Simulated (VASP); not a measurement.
Level of theory: r2SCAN meta-GGA, VASP's PBE PAW potentials (set 64) (plane waves; VASP).

Gaps are without spin-orbit coupling.

The volume per atom comes out as 35.59 Å³/atom. The band gap (over mesh and band path) comes out as 2.66 eV and the smallest direct gap (over mesh and band path) comes out as 2.66 eV.

**Question.** Which relaxed crystal gives these values?
A) SiO2, P6_222 (180)
B) MgSe, F-43m (216)
C) MoCl6, P-31m (162)
D) CsPbCl3, Amm2 (38)

**Answer.** D, CsPbCl3, Amm2 (38)
